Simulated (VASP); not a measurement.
These are PBE GGA, VASP's PBE PAW potentials (set 64) (plane waves; VASP) values and carry that method's errors.

The input files of a VASP run:

INCAR:
```
SYSTEM = CuGaSe2
PREC = Accurate
ENCUT = 500
EDIFF = 1E-6
NELM = 100
ALGO = Normal
LREAL = .FALSE.
LASPH = .TRUE.
ISMEAR = 1
SIGMA = 0.1
GGA = PE
LMAXMIX = 4
LWAVE = .FALSE.
LCHARG = .FALSE.
IBRION = 2
ISIF = 3
NSW = 40
EDIFFG = -0.02
PSTRESS = 100
```

File POSCAR:
```
CuGaSe2
1
   -2.7753567353     2.7753567353     5.4976030577
    2.7753567353    -2.7753567353     5.4976030577
    2.7753567353     2.7753567353    -5.4976030577
Ga Cu Se
2 2 4
Direct
  0.5000000000   0.5000000000   0.0000000000
  0.2500000000   0.7500000000   0.5000000000
  0.0000000000   0.0000000000   0.0000000000
  0.7500000000   0.2500000000   0.5000000000
  0.8750000000   0.8819949825   0.5069949825
  0.1180050175   0.6250000000   0.9930050175
  0.3750000000   0.3680050175   0.4930050175
  0.6319949825   0.1250000000   0.0069949825
```

KPOINTS:
```
Regular mesh
0
gamma
 8 8 8
```

POTCAR, in this order: Ga_d Cu Se (PBE.64 set). Program: vasp_std.

Output

OSZICAR:
```
       N       E                     dE             d eps       ncg     rms          rms(c)
DAV:   1     0.716252333050E+03    0.71625E+03   -0.31012E+04  5150   0.220E+03
DAV:   2     0.983110776538E+02   -0.61794E+03   -0.60221E+03  5170   0.567E+02
DAV:   3    -0.227422240798E+02   -0.12105E+03   -0.11756E+03  6211   0.216E+02
DAV:   4    -0.323227309001E+02   -0.95805E+01   -0.94607E+01  7137   0.590E+01
DAV:   5    -0.326228596106E+02   -0.30013E+00   -0.29916E+00  7252   0.113E+01    0.122E+01
DAV:   6    -0.326816356224E+02   -0.58776E-01   -0.34455E+01  7161   0.932E+01    0.900E+00
DAV:   7    -0.308379958597E+02    0.18436E+01   -0.82048E+00  6596   0.694E+01    0.375E+00
DAV:   8    -0.310624251275E+02   -0.22443E+00   -0.37411E+00  7732   0.224E+01    0.308E+00
DAV:   9    -0.309453200695E+02    0.11711E+00   -0.10098E+00  7214   0.176E+01    0.457E-01
DAV:  10    -0.309487504054E+02   -0.34303E-02   -0.62975E-02  7428   0.387E+00    0.193E-01
DAV:  11    -0.309497545668E+02   -0.10042E-02   -0.12479E-02  7654   0.164E+00    0.136E-01
DAV:  12    -0.309494922502E+02    0.26232E-03   -0.19415E-03  7404   0.863E-01    0.250E-02
DAV:  13    -0.309495165952E+02   -0.24345E-04   -0.22465E-04  6337   0.859E-02    0.140E-02
DAV:  14    -0.309495251747E+02   -0.85794E-05   -0.55041E-05  7692   0.120E-01    0.112E-02
DAV:  15    -0.309495224872E+02    0.26875E-05   -0.14221E-05  6004   0.750E-02    0.332E-03
DAV:  16    -0.309495230809E+02   -0.59375E-06   -0.42439E-06  5516   0.151E-02
   1 F= -.20377444E+02 E0= -.20377592E+02  d E =-.203774E+02
       N       E                     dE             d eps       ncg     rms          rms(c)
DAV:   1    -0.389861132910E+02   -0.80366E+01   -0.12737E+02  5410   0.179E+02    0.264E+01
DAV:   2    -0.394754503585E+02   -0.48934E+00   -0.15594E+02  6131   0.208E+02    0.158E+01
DAV:   3    -0.304372634554E+02    0.90382E+01   -0.34808E+01  7124   0.117E+02    0.507E+00
DAV:   4    -0.306332117524E+02   -0.19595E+00   -0.17118E+01  8480   0.799E+01    0.735E+00
DAV:   5    -0.300109053283E+02    0.62231E+00   -0.75963E+00  6847   0.420E+01    0.163E+00
DAV:   6    -0.300150893909E+02   -0.41841E-02   -0.34615E-01  7374   0.785E+00    0.108E+00
DAV:   7    -0.300026177425E+02    0.12472E-01   -0.53379E-02  8529   0.322E+00    0.471E-01
DAV:   8    -0.300027425770E+02   -0.12483E-03   -0.14598E-02  6669   0.983E-01    0.435E-01
DAV:   9    -0.300012791651E+02    0.14634E-02   -0.28876E-03  8414   0.965E-01    0.266E-01
DAV:  10    -0.300006043203E+02    0.67484E-03   -0.34073E-03  8918   0.106E+00    0.409E-02
DAV:  11    -0.300006911183E+02   -0.86798E-04   -0.86942E-04  5451   0.155E-01    0.349E-02
DAV:  12    -0.300006986652E+02   -0.75469E-05   -0.50319E-05  7452   0.109E-01    0.281E-02
DAV:  13    -0.300006856422E+02    0.13023E-04   -0.91599E-05  6862   0.185E-01    0.124E-02
DAV:  14    -0.300006859074E+02   -0.26526E-06   -0.87693E-06  6325   0.248E-02
   2 F= -.20415897E+02 E0= -.20416010E+02  d E =-.384536E-01
       N       E                     dE             d eps       ncg     rms          rms(c)
DAV:   1    -0.320526863714E+02   -0.20520E+01   -0.27685E+01  5212   0.933E+01    0.873E+00
DAV:   2    -0.309781327332E+02    0.10746E+01   -0.10452E+01  6228   0.835E+01    0.366E+00
DAV:   3    -0.306724262593E+02    0.30571E+00   -0.26539E+00  6816   0.320E+01    0.249E+00
DAV:   4    -0.305528132368E+02    0.11961E+00   -0.38456E-01  8012   0.804E+00    0.423E-01
DAV:   5    -0.305476207700E+02    0.51925E-02   -0.22129E-02  5692   0.116E+00    0.183E-01
DAV:   6    -0.305463903840E+02    0.12304E-02   -0.18014E-03  6540   0.486E-01    0.911E-02
DAV:   7    -0.305462895705E+02    0.10081E-03   -0.91124E-04  8618   0.403E-01    0.325E-02
DAV:   8    -0.305463002291E+02   -0.10659E-04   -0.11854E-04  7652   0.105E-01    0.275E-02
DAV:   9    -0.305463015076E+02   -0.12786E-05   -0.21718E-06  4485   0.211E-02    0.211E-02
DAV:  10    -0.305463053694E+02   -0.38618E-05   -0.10962E-05  6857   0.421E-02    0.671E-03
DAV:  11    -0.305463052981E+02    0.71244E-07   -0.97409E-07  3104   0.100E-02
   3 F= -.20523635E+02 E0= -.20523761E+02  d E =-.146191E+00
       N       E                     dE             d eps       ncg     rms          rms(c)
DAV:   1    -0.305364027906E+02    0.99026E-02   -0.15742E-02  5320   0.214E+00    0.227E-01
DAV:   2    -0.305358939823E+02    0.50881E-03   -0.88123E-03  5870   0.204E+00    0.111E-01
DAV:   3    -0.305355487936E+02    0.34519E-03   -0.22048E-03  6294   0.106E+00    0.554E-02
DAV:   4    -0.305354881045E+02    0.60689E-04   -0.17205E-04  6968   0.945E-02    0.200E-02
DAV:   5    -0.305354824901E+02    0.56144E-05   -0.38753E-05  6705   0.114E-01    0.487E-03
DAV:   6    -0.305354823531E+02    0.13697E-06   -0.38611E-06  4724   0.156E-02
   4 F= -.20523601E+02 E0= -.20523727E+02  d E =-.146157E+00
       N       E                     dE             d eps       ncg     rms          rms(c)
DAV:   1    -0.305594973104E+02   -0.24015E-01   -0.73560E-02  6588   0.419E+00    0.430E-01
DAV:   2    -0.305577773481E+02    0.17200E-02   -0.32768E-02  6092   0.379E+00    0.212E-01
DAV:   3    -0.305566088694E+02    0.11685E-02   -0.79494E-03  6342   0.197E+00    0.103E-01
DAV:   4    -0.305564261932E+02    0.18268E-03   -0.91414E-04  7662   0.215E-01    0.364E-02
DAV:   5    -0.305564031514E+02    0.23042E-04   -0.10744E-04  7111   0.179E-01    0.161E-02
DAV:   6    -0.305563966274E+02    0.65240E-05   -0.29924E-05  8001   0.458E-02    0.351E-03
DAV:   7    -0.305563967829E+02   -0.15552E-06   -0.33120E-06  4073   0.178E-02
   5 F= -.20523903E+02 E0= -.20524029E+02  d E =-.301506E-03
       N       E                     dE             d eps       ncg     rms          rms(c)
DAV:   1    -0.305541553139E+02    0.22413E-02   -0.90721E-04  6556   0.470E-01    0.478E-02
DAV:   2    -0.305541349228E+02    0.20391E-04   -0.41316E-04  6108   0.423E-01    0.236E-02
DAV:   3    -0.305541201672E+02    0.14756E-04   -0.99270E-05  6254   0.222E-01    0.112E-02
DAV:   4    -0.305541186344E+02    0.15328E-05   -0.11517E-05  6478   0.223E-02    0.416E-03
DAV:   5    -0.305541184304E+02    0.20402E-06   -0.12364E-06  2759   0.230E-02
   6 F= -.20523906E+02 E0= -.20524033E+02  d E =-.305138E-03
       N       E                     dE             d eps       ncg     rms          rms(c)
DAV:   1    -0.305455570282E+02    0.85616E-02   -0.24558E-02  7740   0.187E+00    0.223E-01
DAV:   2    -0.305451935687E+02    0.36346E-03   -0.92455E-03  6572   0.192E+00    0.112E-01
DAV:   3    -0.305448481739E+02    0.34539E-03   -0.24060E-03  6588   0.107E+00    0.481E-02
DAV:   4    -0.305448144689E+02    0.33705E-04   -0.23948E-04  7001   0.981E-02    0.238E-02
DAV:   5    -0.305448091231E+02    0.53458E-05   -0.49630E-05  6729   0.131E-01    0.896E-03
DAV:   6    -0.305448086836E+02    0.43954E-06   -0.61932E-06  5274   0.295E-02
   7 F= -.20524081E+02 E0= -.20524207E+02  d E =-.174417E-03
```

File OUTCAR:
```
------------------------ aborting loop because EDIFF is reached ----------------------------------------
  FORCE on cell =-STRESS in cart. coord.  units (eV):
  Direction    XX          YY          ZZ          XY          YZ          ZX
  --------------------------------------------------------------------------------------
  Total       10.0156397     10.0156397     10.0374660      0.0000000      0.0000000      0.0000000
  in kB       99.9492230     99.9492230    100.1670342      0.0000000      0.0000000      0.0000000
  external PRESSURE =       0.0218267 kB  Pullay stress =     100.0000000 kB
  volume of cell :      160.55
      direct lattice vectors                 reciprocal lattice vectors
    -2.726059325  2.726059325  5.401063178     0.000000000  0.183414937  0.092574366
     2.726059325 -2.726059325  5.401063178     0.183414937  0.000000000  0.092574366
     2.726059325  2.726059325 -5.401063178     0.183414937  0.183414937  0.000000000
 POSITION                                       TOTAL-FORCE (eV/Angst)
 -----------------------------------------------------------------------------------
      0.00000      0.00000      5.40106        -0.000000      0.000000     -0.000000
      2.72606      0.00000      2.70053        -0.000000      0.000000      0.000000
      5.45212      0.00000      0.00000        -0.000000      0.000000      0.000000
      0.00000      2.72606      2.70053        -0.000000      0.000000     -0.000000
      1.40510      1.36303      6.75133         0.004206      0.000000      0.000000
      4.08909      1.32095     -1.35027        -0.000000     -0.004206     -0.000000
      1.32095      1.36303      1.35027        -0.004206      0.000000     -0.000000
     -1.36303      1.40510      4.05080        -0.000000      0.004206      0.000000
 -----------------------------------------------------------------------------------
    total drift:                                0.000003      0.000003     -0.000003
  FREE ENERGIE OF THE ION-ELECTRON SYSTEM (eV)
  ---------------------------------------------------
  free  energy   TOTEN  =       -30.5448086836 eV

  energy  without entropy=      -30.5451873831  energy(sigma->0) =      -30.54493492
  enthalpy is  TOTEN    =       -20.5240807300 eV   P V=       10.0207279536

 reached required accuracy - stopping structural energy minimisation
```
(Selected blocks of OUTCAR.)

CONTCAR:
```
CuGaSe2
   1.00000000000000
    -2.7260593249868545    2.7260593249868545    5.4010631778297320
     2.7260593249868545   -2.7260593249868545    5.4010631778297320
     2.7260593249868545    2.7260593249868545   -5.4010631778297320
  Ga              Cu              Se
     2     2     4
Direct
     0.5000000000000000    0.5000000000000000    0.0000000000000000
     0.2500000000000000    0.7500000000000000    0.5000000000000000
     0.0000000000000000    1.0000000000000000    1.0000000000000000
     0.7500000000000000    0.2500000000000000    0.5000000000000000
     0.8750000000000000    0.8827171548003976    0.5077171548003976
     0.1172828451996025    0.6250000000000000    0.9922828451996024
     0.3750000000000000    0.3672828451996024    0.4922828451996024
     0.6327171548003976    0.1250000000000000    0.0077171548003975
```

File OUTCAR:
```
 val. band max:        4.8040103886   @ k =   0.1250  -0.0000   0.0000

 cond. band min:       4.9036630867   @ k =   0.0000   0.0000   0.0000


 Fermi energy:         4.9016645538

 k-point     1 :       0.0000    0.0000    0.0000
  band No.  band energies     occupation
      1     -10.8634      2.00000
      2     -10.8624      2.00000
      3     -10.8624      2.00000
      4     -10.6653      2.00000
      5     -10.6472      2.00000
      6     -10.6472      2.00000
      7     -10.5946      2.00000
      8     -10.5903      2.00000
      9     -10.5835      2.00000
     10     -10.5703      2.00000
     11     -10.2530      2.00000
     12      -8.3474      2.00000
     13      -8.3474      2.00000
     14      -8.3430      2.00000
     15      -3.1741      2.00000
     16      -1.8535      2.00000
     17      -0.6256      2.00000
     18      -0.2291      2.00000
     19      -0.1758      2.00000
     20       0.2975      2.00000
     21       0.2975      2.00000
     22       0.9316      2.00000
     23       0.9316      2.00000
     24       1.2184      2.00000
     25       1.2184      2.00000
     26       1.2885      2.00000
     27       2.3300      2.00000
     28       2.3541      2.00000
     29       2.4773      2.00000
     30       2.8319      2.00000
     31       2.8591      2.00000
     32       2.8591      2.00000
     33       2.9766      2.00000
     34       4.8034      2.04643
     35       4.8034      2.04643
     36       4.9037      0.96618
     37       5.4383     -0.00000
     38       6.6479     -0.00000
     39       7.1086      0.00000
     40       8.8883      0.00000
     41       8.8883      0.00000
     42       9.1827      0.00000
     43       9.7518      0.00000

 k-point     2 :       0.1250   -0.0000    0.0000
  band No.  band energies     occupation
      1     -10.8688      2.00000
      2     -10.8638      2.00000
      3     -10.8595      2.00000
      4     -10.6749      2.00000
      5     -10.6557      2.00000
...
```

Energy and stress use the plane-wave basis of the starting cell.

The compound is CuGaSe2 in the chalcopyrite structure. This run relaxes it under an external pressure of 10 GPa. Symmetry was kept, so distortions that lower it aren't found. The printed band edges and the partly filled band 36 at Γ come from the Methfessel–Paxton smearing (ISMEAR = 1), which suits metals. The 72 valence electrons fill 36 bands, so the states at 4.8040 and 4.9037 eV both belong to the valence band, and the conduction band at Γ starts with band 37 at 5.4383 eV.
